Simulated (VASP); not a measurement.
Computed with r2SCAN meta-GGA, VASP's PBE PAW potentials (set 64) (plane waves; VASP).

The input files of a VASP run:

### KPOINTS_OPT
```
k-points along high-symmetry lines
6
Line-mode
Reciprocal
  0.000000   0.000000   0.000000 ! GAMMA
  0.000000   0.500000   0.000000 ! X

  0.000000   0.500000   0.000000 ! X
  0.500000   0.500000   0.000000 ! M

  0.500000   0.500000   0.000000 ! M
  0.000000   0.000000   0.000000 ! GAMMA

  0.000000   0.000000   0.000000 ! GAMMA
  0.000000   0.000000   0.500000 ! Z

  0.000000   0.000000   0.500000 ! Z
  0.000000   0.500000   0.500000 ! R

  0.000000   0.500000   0.500000 ! R
  0.500000   0.500000   0.500000 ! A

  0.500000   0.500000   0.500000 ! A
  0.000000   0.000000   0.500000 ! Z

  0.000000   0.500000   0.000000 ! X
  0.000000   0.500000   0.500000 ! R

  0.500000   0.500000   0.000000 ! M
  0.500000   0.500000   0.500000 ! A
```

INCAR:
```
# general
SYSTEM  = SrIF
PREC    = Accurate
ENCUT   = 520
LREAL   = F
LASPH   = T

# electronic loop
EDIFF   = 1E-7
NELM    = 100
ALGO    = Normal
LMAXMIX = 4
LMIXTAU = T

# smearing
ISMEAR  = -5

# functional
METAGGA = R2SCAN

# ions
ISIF    = 2

# output
LWAVE   = F
LCHARG  = F
LORBIT  = 11
NEDOS   = 601

# other
LEFG    = T
```

File POSCAR:
```
SrIF
1
    4.2659969510     0.0000000000     0.0000000000
    0.0000000000     4.2659969510     0.0000000000
    0.0000000000     0.0000000000     9.0090268634
Sr I F
2 2 2
Direct
  0.5000000000   0.0000000000   0.1481893842
  0.0000000000   0.5000000000   0.8518106158
  0.5000000000   0.0000000000   0.6729470561
  0.0000000000   0.5000000000   0.3270529439
  0.5000000000   0.5000000000   0.0000000000
  0.0000000000   0.0000000000   0.0000000000
```

**KPOINTS**
```
Automatic mesh
0
Gamma
6 6 3
0 0 0
```

POTCAR, in this order: Sr_sv I F (PBE.64 set). Program: vasp_std.

What VASP printed:

File OSZICAR:
```
       N       E                     dE             d eps       ncg     rms          rms(c)
DAV:   1     0.267106739879E+03    0.26711E+03   -0.22925E+04  1120   0.155E+03
DAV:   2    -0.892098111896E+02   -0.35632E+03   -0.34957E+03  1456   0.340E+02
DAV:   3    -0.118241073244E+03   -0.29031E+02   -0.28947E+02  1576   0.935E+01
DAV:   4    -0.119487579739E+03   -0.12465E+01   -0.12413E+01  1808   0.160E+01
DAV:   5    -0.119526444942E+03   -0.38865E-01   -0.38860E-01  1476   0.198E+00    0.192E+01
DAV:   6    -0.110498896528E+03    0.90275E+01   -0.68558E+00  1504   0.137E+01    0.136E+01
DAV:   7    -0.104108751197E+03    0.63901E+01   -0.28256E+00  1260   0.117E+01    0.283E+00
DAV:   8    -0.108184723941E+03   -0.40760E+01   -0.20942E+00  1248   0.974E+00    0.335E+00
DAV:   9    -0.104073786306E+03    0.41109E+01   -0.95936E-01  1200   0.765E+00    0.132E+00
DAV:  10    -0.104351002871E+03   -0.27722E+00   -0.30260E-01  1296   0.459E+00    0.937E-01
DAV:  11    -0.104124381262E+03    0.22662E+00   -0.11275E-01  1236   0.281E+00    0.754E-01
DAV:  12    -0.104340282626E+03   -0.21590E+00   -0.26235E-01  1220   0.351E+00    0.705E-01
DAV:  13    -0.104342996971E+03   -0.27143E-02   -0.36231E-02  1204   0.189E+00    0.592E-01
DAV:  14    -0.104350450024E+03   -0.74531E-02   -0.27207E-03  1284   0.348E-01    0.465E-01
DAV:  15    -0.104364086902E+03   -0.13637E-01   -0.58204E-03  1236   0.581E-01    0.253E-01
DAV:  16    -0.104365499341E+03   -0.14124E-02   -0.29725E-03  1284   0.373E-01    0.496E-02
DAV:  17    -0.104365682964E+03   -0.18362E-03   -0.27574E-04  1500   0.122E-01    0.629E-02
DAV:  18    -0.104365320204E+03    0.36276E-03   -0.35982E-04  1184   0.188E-01    0.555E-02
DAV:  19    -0.104365860987E+03   -0.54078E-03   -0.31280E-04  1244   0.126E-01    0.132E-02
DAV:  20    -0.104365886912E+03   -0.25925E-04   -0.65106E-05  1404   0.591E-02    0.872E-03
DAV:  21    -0.104365891772E+03   -0.48603E-05   -0.11979E-05  1248   0.251E-02    0.767E-03
DAV:  22    -0.104365891449E+03    0.32302E-06   -0.27530E-06  1348   0.105E-02    0.502E-03
DAV:  23    -0.104365891876E+03   -0.42693E-06   -0.13688E-06  1248   0.832E-03    0.203E-03
DAV:  24    -0.104365892622E+03   -0.74584E-06   -0.41048E-07  1248   0.601E-03    0.103E-03
DAV:  25    -0.104365892703E+03   -0.81216E-07   -0.38468E-08   772   0.159E-03
   1 F= -.10436589E+03 E0= -.10436589E+03  d E =0.000000E+00
       N       E                     dE             ncg
       N       E                     dE             ncg
       N       E                     dE             ncg
```

File OUTCAR:
```
------------------------ aborting loop because EDIFF is reached ----------------------------------------
  FORCE on cell =-STRESS in cart. coord.  units (eV):
  Direction    XX          YY          ZZ          XY          YZ          ZX
  --------------------------------------------------------------------------------------
  Total       -0.0061847     -0.0061847      0.1073408      0.0000000      0.0000000     -0.0000000
  in kB       -0.0604381     -0.0604381      1.0489543      0.0000000      0.0000000     -0.0000000
  external PRESSURE =       0.3093594 kB  Pullay stress =       0.0000000 kB
  volume of cell :      163.95
      direct lattice vectors                 reciprocal lattice vectors
     4.265996951  0.000000000  0.000000000     0.234411794  0.000000000  0.000000000
     0.000000000  4.265996951  0.000000000     0.000000000  0.234411794  0.000000000
     0.000000000  0.000000000  9.009026863     0.000000000  0.000000000  0.110999780
 POSITION                                       TOTAL-FORCE (eV/Angst)
 -----------------------------------------------------------------------------------
      2.13300      0.00000      1.33504        -0.000000     -0.000000     -0.019764
      0.00000      2.13300      7.67398         0.000000     -0.000000      0.019764
      2.13300      0.00000      6.06260        -0.000000     -0.000000      0.006192
      0.00000      2.13300      2.94643         0.000000     -0.000000     -0.006192
      2.13300      2.13300      0.00000         0.000000     -0.000000      0.000000
      0.00000      0.00000      0.00000         0.000000      0.000000      0.000000
 -----------------------------------------------------------------------------------
    total drift:                                0.000000     -0.000000      0.000000
  FREE ENERGIE OF THE ION-ELECTRON SYSTEM (eV)
  ---------------------------------------------------
  free  energy   TOTEN  =      -104.3658927033 eV

  energy  without entropy=     -104.3658927033  energy(sigma->0) =     -104.36589270

 total charge

# of ion       s       p       d       tot
------------------------------------------
    1        1.998   5.873   0.154   8.025
    2        1.998   5.873   0.154   8.025
    3        1.498   2.896   0.006   4.399
    4        1.498   2.896   0.006   4.399
    5        1.737   4.400   0.000   6.137
    6        1.737   4.400   0.000   6.137
--------------------------------------------------
tot         10.466  26.336   0.320  37.122
```
(Selected blocks of OUTCAR.)

The structure comes from a computed database's SrIF entry (P4/nmm); how it stands against other phases isn't given here. It was relaxed first.
